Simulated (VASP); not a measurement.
# NaBI (Immm) in VASP: settings compared

One crystal, NaBI, is run at these levels: PBE, LDA; tasks: relaxation of cell and atoms, relaxation of the atoms.

Program: VASP 6.6.1. These are calculated values, not measurements. Logs are shortened: lines on timing, memory, paths and dates and some standing lists are left out, and cuts for length are marked.

## 1. Starting point

It takes space group Immm (No. 71, orthorhombic). Conventional cell: a = 2.900 Å, b = 5.297 Å, c = 5.701 Å, α = 90.00°, β = 90.00°, γ = 90.00°. Around Na (site symmetry mmm) lie 2 B at 1.45 Å. B (site symmetry mmm) is surrounded by 2 Na at 1.45 Å. I (site symmetry mmm) has 2 Na at 2.65 Å and 6 B at 2.85 to 3.02 Å and 2 I at 2.90 Å as nearest neighbours.

The cell was built by a generator and needn't be a form met in nature.

## 2. Relaxation of cell and atoms, PBE

The input, INCAR:

```
SYSTEM = NaBI
ALGO     = Normal         ! electronic algorithm
EDIFF    = 1E-6           ! SCF threshold, eV
EDIFFG   = -0.01          ! ionic threshold
ENCUT    = 600            ! plane-wave cutoff, eV
GGA      = PE             ! functional
IBRION   = 2              ! ionic algorithm
ISIF     = 3              ! what is computed and relaxed
ISMEAR   = 0              ! smearing method
LASPH    = .TRUE.         ! aspherical terms in the spheres
LCHARG   = .FALSE.        ! write CHGCAR
LREAL    = .FALSE.        ! projectors in reciprocal space
LWAVE    = .FALSE.        ! write WAVECAR
NELM     = 100            ! most SCF steps
NSW      = 40             ! ionic steps
PREC     = Accurate       ! precision mode
SIGMA    = 0.05           ! smearing width, eV
```

The input, KPOINTS:

```
k-points
0
G
  10 10 10
  0 0 0
```

The input, POSCAR:

```
NaBI
1.0
   -1.4500564000      2.6482671000      2.8504383200
    1.4500564000     -2.6482671000      2.8504383200
    1.4500564000      2.6482671000     -2.8504383200
Na B I
1 1 1
Direct
    0.5000000000      0.0000000000      0.5000000000
    0.5000000000      0.5000000000      0.0000000000
    0.0000000000      0.0000000000      0.0000000000
```

Potentials or basis: VASP PAW PBE potentials, release 64 (Na_pv, B, I).

The run is started by

```console
cat potpaw_PBE.64/Na_pv/POTCAR potpaw_PBE.64/B/POTCAR potpaw_PBE.64/I/POTCAR > POTCAR
mpirun -np 1 vasp_std > vasp.out
```

OUTCAR:

```text
SYSTEM = NaBI
   EDIFF = 1E-6
   EDIFFG = -0.01
   ENCUT = 600
   GGA = PE
   IBRION = 2
   ISIF = 3
   ISMEAR = 0
   LASPH = .TRUE.
   LREAL = .FALSE.
   NELM = 100
   NSW = 40
   PREC = Accurate

 ion  position               nearest neighbor table
   1  0.500  0.000  0.500-   2 1.45   2 1.45   3 2.65   3 2.65
   2  0.500  0.500  0.000-   1 1.45   1 1.45   3 2.85   3 2.85
   3  0.000  0.000  0.000-   1 2.65   1 2.65   2 2.85   2 2.85

  LATTYP: Found a body centered orthorhombic cell.
 ALAT       =     2.9001128000
 B/A-ratio  =     1.8263200659
 C/A-ratio  =     1.9657430704

  Lattice vectors:

 A1 = (  -1.4500564000,   2.6482671000,   2.8504383200)
 A2 = (   1.4500564000,  -2.6482671000,   2.8504383200)
 A3 = (   1.4500564000,   2.6482671000,  -2.8504383200)

Analysis of symmetry for initial positions (statically):
=====================================================================
 Subroutine PRICEL returns:
 Original cell was already a primitive cell.

 Routine SETGRP: Setting up the symmetry group for a
 body centered orthorhombic supercell.

 Subroutine GETGRP returns: Found  8 space group operations
 (whereof  8 operations were pure point group operations)
 out of a pool of  8 trial point group operations.

The static configuration has the point symmetry D_2h.

Analysis of symmetry for dynamics (positions and initial velocities):
=====================================================================
 Subroutine PRICEL returns:
 Original cell was already a primitive cell.

 Routine SETGRP: Setting up the symmetry group for a
 body centered orthorhombic supercell.

 Subroutine GETGRP returns: Found  8 space group operations
 (whereof  8 operations were pure point group operations)
 out of a pool of  8 trial point group operations.

The dynamic configuration has the point symmetry D_2h.

 Subroutine INISYM returns: Found  8 space group operations
 (whereof  8 operations are pure point group operations),
 and found     1 'primitive' translations

----------------------------------------------------------------------------------------

                                     Primitive cell

  volume of cell :      43.7843

  direct lattice vectors                    reciprocal lattice vectors
    -1.450056400  2.648267100  2.850438320     0.000000000  0.188802708  0.175411619
     1.450056400 -2.648267100  2.850438320     0.344814174  0.000000000  0.175411619
     1.450056400  2.648267100 -2.850438320     0.344814174  0.188802708  0.000000000

  length of vectors
     4.152226007  4.152226007  4.152226007     0.257712434  0.386866968  0.393119927

  position of ions in fractional coordinates (direct lattice)
     0.500000000  0.000000000  0.500000000
     0.500000000  0.500000000  0.000000000
     0.000000000  0.000000000  0.000000000

  ion indices of the primitive-cell ions
   primitive index   ion index
                 1           1
                 2           2
                 3           3

----------------------------------------------------------------------------------------

 KPOINTS: k-points

Automatic generation of k-mesh.
 Grid dimensions read from file:
 generate k-points for:   10   10   10

 Generating k-lattice:

  Cartesian coordinates                     Fractional coordinates (reciprocal lattice)
     0.000000000  0.018880271  0.017541162     0.100000000 -0.000000000  0.000000000
     0.034481417  0.000000000  0.017541162     0.000000000  0.100000000  0.000000000
     0.034481417  0.018880271  0.000000000     0.000000000 -0.000000000  0.100000000

  Length of vectors
     0.025771243  0.038686697  0.039311993

  Shift w.r.t. Gamma in fractional coordinates (k-lattice)
     0.000000000  0.000000000  0.000000000

 Subroutine IBZKPT returns following result:
 ===========================================

 Found    171 irreducible k-points:

 Following reciprocal coordinates:
            Coordinates               Weight
  0.000000  0.000000  0.000000      1.000000
  0.100000  0.000000  0.000000      4.000000
  0.200000  0.000000  0.000000      4.000000
  0.300000  0.000000  0.000000      4.000000
  0.400000  0.000000  0.000000      4.000000
  0.500000  0.000000 -0.000000      2.000000
[... 16 lines left out ...]
 -0.400000  0.200000  0.000000      8.000000
 -0.300000  0.200000  0.000000      8.000000
 [... further k-points ...]
   k-points           NKPTS =    171   k-points in BZ     NKDIM =    171   number of bands    NBANDS=     12
   number of dos      NEDOS =    301   number of ions     NIONS =      3
   total plane-waves  NPLWV =  46656
   dimension x,y,z NGX =    36 NGY =   36 NGZ =   36
   dimension x,y,z NGXF=    72 NGYF=   72 NGZF=   72
   ions per type =               1   1   1
   NGX,Y,Z   is equivalent  to a cutoff of  14.41, 14.41, 14.41 a.u.
   NGXF,Y,Z  is equivalent  to a cutoff of  28.83, 28.83, 28.83 a.u.
 SYSTEM =  NaBI
   PREC   = accura    normal or accurate (medium, high low for compatibility)
[... 64 lines left out ...]
 cond. band min:       8.7196682874   @ k =   0.4000   0.3000   0.1000
 fundamental gap:      0.0093256815
 Fermi energy:         8.7135128475

 k-point     1 :       0.0000    0.0000    0.0000
  band No.  band energies     occupation
      1     -21.0738      2.00000
      2     -18.9140      2.00000
      3     -18.8796      2.00000
      4      -7.6122      2.00000
      5       3.5142      2.00000
      6       3.5183      2.00000
      7       3.7525      2.00000
      8      10.1919      0.00000
      9      10.3920      0.00000
     10      10.5030      0.00000
     11      11.0524      0.00000
     12      15.1433      0.00000
[... 331 lines left out ...]
 k-point    24 :      -0.3000    0.2000    0.0000
  band No.  band energies     occupation
      1     -21.0417      2.00000
      2     -18.8958      2.00000
      3     -18.8596      2.00000
      4      -6.7333      2.00000
      5       1.9759      2.00000
      6       3.6844      2.00000
      7       6.0028      2.00000
      8       6.4274      2.00000
      9       9.0241      0.00000
     10      10.3954      0.00000
     11      12.3393      0.00000
     12      13.1595      0.00000

 [... further k-points ...]

------------------------ aborting loop because EDIFF is reached ----------------------------------------

  FORCE on cell =-STRESS in cart. coord.  units (eV):
  Direction    XX          YY          ZZ          XY          YZ          ZX
  --------------------------------------------------------------------------------------
  -------------------------------------------------------------------------------------
  Total       53.3895382      9.0408622      1.6737096      0.0000000      0.0000000      0.0000000
  in kB     1953.6574970    330.8278904     61.2452431      0.0000000      0.0000000      0.0000000
  external PRESSURE =     781.9102102 kB  Pullay stress =       0.0000000 kB
[... 92 lines left out ...]
  FREE ENERGIE OF THE ION-ELECTRON SYSTEM (eV)
  ---------------------------------------------------
  free  energy   TOTEN  =        -5.9684006805 eV

  energy  without entropy=       -5.9635644397  energy(sigma->0) =       -5.96598256

[... ionic steps 4 to 17 ...]

--------------------------------------- Ionic step       18  -------------------------------------------

 number of electron      16.9999993 magnetization

------------------------ aborting loop because EDIFF is reached ----------------------------------------

  FORCE on cell =-STRESS in cart. coord.  units (eV):
  Direction    XX          YY          ZZ          XY          YZ          ZX
  --------------------------------------------------------------------------------------
  -------------------------------------------------------------------------------------
  Total        0.0493241     -0.0331590      0.0751007      0.0000000      0.0000000      0.0000000
  in kB        0.9346531     -0.6283383      1.4231006      0.0000000      0.0000000      0.0000000
  external PRESSURE =       0.5764718 kB  Pullay stress =       0.0000000 kB
[... 59 lines left out ...]
  energy  without entropy=       -6.4387027689  energy(sigma->0) =       -6.44046635

--------------------------------------- Ionic step       20  -------------------------------------------

 number of electron      16.9999994 magnetization

 Free energy of the ion-electron system (eV)
  ---------------------------------------------------
  ext. energy  EPLUGINS =         0.00000000
  ---------------------------------------------------
  free energy    TOTEN  =        -6.44227186 eV

  energy without entropy =       -6.43872734  energy(sigma->0) =       -6.44049960

 E-fermi :   2.9027     XC(G=0):  -7.8182

 val. band max:        2.8914525511   @ k =  -0.3000   0.5000   0.1000
 cond. band min:       2.9056575312   @ k =   0.2000   0.3000   0.0000
 fundamental gap:      0.0142049801
 Fermi energy:         2.9026901356

 k-point     1 :       0.0000    0.0000    0.0000
  band No.  band energies     occupation
      1     -21.5177      2.00000
      2     -21.5091      2.00000
      3     -21.4202      2.00000
      4     -11.3171      2.00000
      5      -2.4134      2.00000
      6      -1.8290      2.00000
      7      -0.4902      2.00000
      8      -0.4216      2.00000
      9       3.8724      0.00000
     10       3.8776      0.00000
     11       4.6734      0.00000
     12       7.3602      0.00000
[... 331 lines left out ...]
 k-point    24 :      -0.3000    0.2000    0.0000
  band No.  band energies     occupation
      1     -21.5175      2.00000
      2     -21.5088      2.00000
      3     -21.4138      2.00000
      4     -11.2278      2.00000
      5      -3.1294      2.00000
      6      -1.4285      2.00000
      7      -0.8837      2.00000
      8      -0.4547      2.00000
      9       3.5545      0.00000
     10       3.8077      0.00000
     11       5.9504      0.00000
     12       7.6136      0.00000

 [... further k-points ...]

------------------------ aborting loop because EDIFF is reached ----------------------------------------

  FORCE on cell =-STRESS in cart. coord.  units (eV):
  Direction    XX          YY          ZZ          XY          YZ          ZX
  --------------------------------------------------------------------------------------
  -------------------------------------------------------------------------------------
  Total        0.0052997     -0.0191539      0.0011200     -0.0000000      0.0000000      0.0000000
  in kB        0.1002344     -0.3622627      0.0211820     -0.0000000      0.0000000      0.0000000
  external PRESSURE =      -0.0802821 kB  Pullay stress =       0.0000000 kB
[... 18 lines left out ...]
  FREE ENERGIE OF THE ION-ELECTRON SYSTEM (eV)
  ---------------------------------------------------
  free  energy   TOTEN  =        -6.4422718577 eV

  energy  without entropy=       -6.4387273351  energy(sigma->0) =       -6.44049960

 reached required accuracy - stopping structural energy minimisation
```

It took 13 min on 1 thread of AMD EPYC 9R45 (Zen 5), shared host; peak memory 0.28 GiB.

What came out:

```yaml
Free_energy: -6.4423 eV
Relaxed_volume: 28.24 Å³/atom
Relaxed_cell: a = 4.883 Å, b = 4.883 Å, c = 4.883 Å, α = 117.29°, β = 93.68°, γ = 118.51°
Space_group_after_relaxing_to_0.05_Å: Immm (No. 71)
Energy_gained_by_relaxing: 4226.0 meV/atom
Ionic_steps: 20
Pressure_after_relaxing: 0.0 GPa
Band_gap_on_the_k_mesh: none (metal or under the smearing width)
```

The path:
```
step  energy change (eV)  largest force (eV/Å)  pressure (GPa)  volume (Å³)
   1              0.0000                0.0000           78.19        43.78
   2            -12.3859                0.0000           -2.42        95.71
   3            -12.2040                0.0000            3.88        78.36
   4            -12.4678                0.0000           -0.25        88.96
   5            -12.4666                0.0000           -0.61        89.98
   6            -12.5343                0.0000           -0.60        89.40
   7            -12.6041                0.0000           -0.08        87.95
   8            -12.6050                0.0000            0.00        87.68
   9            -12.6052                0.0000           -0.07        87.62
  10            -12.6063                0.0000           -0.29        87.51
  11            -12.6082                0.0000           -0.04        86.63
  12            -12.6082                0.0000           -0.06        86.69
  13            -12.6144                0.0000           -0.51        86.43
  14            -12.6500                0.0000           -0.73        85.64
  15            -12.6750                0.0000            0.45        83.95
  16            -12.6770                0.0000            0.13        84.33
  17            -12.6761                0.0000           -0.05        84.86
  18            -12.6778                0.0000            0.06        84.55
  19            -12.6779                0.0000           -0.08        84.82
  20            -12.6779                0.0000           -0.01        84.71
```

Final structure:
```
Na B I
1.0
    -2.54044    3.33998    2.49593
     2.54044   -3.33998    2.49593
     2.54044    3.33998   -2.49593
Na B I
1 1 1
Cartesian
  0.0000 3.3400 0.0000
  0.0000 0.0000 2.4959
  0.0000 0.0000 0.0000
```

Caveat: the volume moved by over 15 % at a fixed basis, so the end points are rough; an odd number of electrons without spin polarisation forces a metal; a magnetic or distorted state may lie lower. Spin-orbit coupling is left out, which matters for the levels of I.

## 3. Relaxation of the atoms, LDA

The input, INCAR:

```
SYSTEM = NaBI
PREC     = Accurate       ! precision mode
ENCUT    = 520            ! plane-wave cutoff, eV
EDIFF    = 1E-6           ! SCF threshold, eV
ISMEAR   = 0              ! smearing method
SIGMA    = 0.05           ! smearing width, eV
LREAL    = .False.        ! projectors in reciprocal space
LASPH    = .True.         ! aspherical terms in the spheres
NELM     = 80             ! most SCF steps
ALGO     = Fast           ! electronic algorithm
ISIF     = 2              ! what is computed and relaxed
LWAVE    = .False.        ! write WAVECAR
LCHARG   = .False.        ! write CHGCAR
GGA      = CA             ! functional
IBRION   = 2              ! ionic algorithm
NSW      = 40             ! ionic steps
EDIFFG   = -0.005         ! ionic threshold
```

The input, KPOINTS:

```
regular mesh
0
Gamma
  10 10 10
  0 0 0
```

POSCAR is that of step 2.

Potentials or basis: VASP PAW LDA potentials, release 64 (Na_pv, B, I).

The run is started by

```console
cat potpaw_LDA.64/Na_pv/POTCAR potpaw_LDA.64/B/POTCAR potpaw_LDA.64/I/POTCAR > POTCAR
mpirun -np 1 vasp_std > vasp.out
```

Run time: 49 s. Hardware: 1 thread of AMD EPYC 9R45 (Zen 5), shared host; peak memory 0.21 GiB.

The run converged. Its results:

```yaml
Free_energy: 3.8323 eV
Pressure_after_relaxing: 70.3 GPa
Band_gap_on_the_k_mesh: none (metal or under the smearing width)
```

Stress tensor (GPa, compression positive):
```
183.31   0.00   0.00
  0.00  26.43   0.00
  0.00   0.00   1.14
```

Final structure:
```
CELL_PARAMETERS angstrom
-1.45006 2.64827 2.85044
1.45006 -2.64827 2.85044
1.45006 2.64827 -2.85044
ATOMIC_POSITIONS crystal
Na 0.50000 0.00000 0.50000
B 0.50000 0.50000 0.00000
I 0.00000 0.00000 0.00000
```

Levels at points of the mesh, in eV from the Fermi level:
```tsv
k point	band 5	band 6	band 7	band 8	band 9	band 10	band 11	band 12
(0.00, 0.00, 0.00)	-5.17	-5.08	-4.94	1.43	1.67	1.77	2.35	6.22
(0.50, 0.00, 0.00)	-8.95	-4.26	-1.36	-1.29	-0.55	1.39	5.80	7.48
(0.00, 0.50, 0.00)	-8.09	-4.65	-3.48	-1.99	-0.87	-0.07	0.17	5.39
(0.50, 0.50, 0.00)	-8.03	-4.80	-4.03	-3.66	0.06	2.05	2.58	2.73
(0.50, 0.50, 0.50)	-7.47	-7.18	-6.00	0.92	3.28	3.50	6.13	6.82
```

Caveat: the relaxation stopped at its first step, so nothing moved; the pressure on the cell as given is tens of GPa; an odd number of electrons without spin polarisation forces a metal; a magnetic or distorted state may lie lower. Spin-orbit coupling is left out, which matters for the levels of I.

## 4. The reference run

An earlier run on the cell as given: functional PBE; potentials or basis VASP PAW PBE potentials, release 64 (Na_pv, B, I); cutoff 520 eV; k mesh 10 × 10 × 10; occupations fermi-dirac, width 0.05 eV; no spin polarisation.

* Pressure: 78.1 GPa
* Band gap on the k mesh: none (metal or under the smearing width)

## 5. The runs side by side

```csv
task,level,potentials or basis,cell,cutoff (eV),smearing,gap on the mesh (eV),pressure (GPa)
relaxation of cell and atoms,PBE,"VASP PAW PBE potentials, release 64 (Na_pv, B, I)",relaxed,600,gaussian 0.05 eV,none,0.0
relaxation of the atoms,LDA,"VASP PAW LDA potentials, release 64 (Na_pv, B, I)",atoms relaxed,520,gaussian 0.05 eV,none,70.3
single point,PBE,"VASP PAW PBE potentials, release 64 (Na_pv, B, I)",as given,520,fermi-dirac 0.05 eV,none,78.1
```

Alike in all rows: no spin polarisation; k mesh 10 × 10 × 10.

Caveats: an odd number of electrons without spin polarisation forces a metal; a magnetic or distorted state may lie lower; the pressure on the cell as given is tens of GPa (some runs); the volume moved by over 15 % at a fixed basis, so the end points are rough (some runs); the relaxation stopped at its first step, so nothing moved (some runs).

Total energies depend on the potentials used, so only differences within one code and one set of settings carry meaning.
